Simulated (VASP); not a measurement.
Data:

```
CELL_PARAMETERS angstrom
      0.00000     2.74000     2.74000
      2.74000     0.00000     2.74000
      2.74000     2.74000     0.00000
ATOMIC_POSITIONS crystal
  Yb 0.00000 0.00000 0.00000
```

All values below come from SCAN meta-GGA, VASP's PBE PAW potentials (set 64) (plane waves; VASP). Run with 520 eV cut-off, 10×10×10 Γ-centred mesh, first-order Methfessel-Paxton smearing of 0.10 eV, potentials Yb_2.

The 4f electrons are frozen in the core of the lanthanide potential, so the 4f levels are missing. In divalent Yb this shell is full and carries no moment. Energy and stress use the plane-wave basis of the starting cell.

The ions, cell shape and volume are relaxed. Which structure does the run end with?

```
CELL_PARAMETERS angstrom
      0.00000     2.65157     2.65157
      2.65157     0.00000     2.65157
      2.65157     2.65157     0.00000
ATOMIC_POSITIONS crystal
  Yb 0.00000 0.00000 0.00000
```
Space group Fm-3m (225), at a tolerance of 0.03 Å.

How does the energy change from the first to the last step?

The energy (σ→0) changes by -21.5 meV/atom and the volume by -9.4 %, in 5 ionic steps.

The crystal is elemental Yb in the fcc structure. This run relaxes it. Symmetry was kept, so distortions that lower it aren't found.
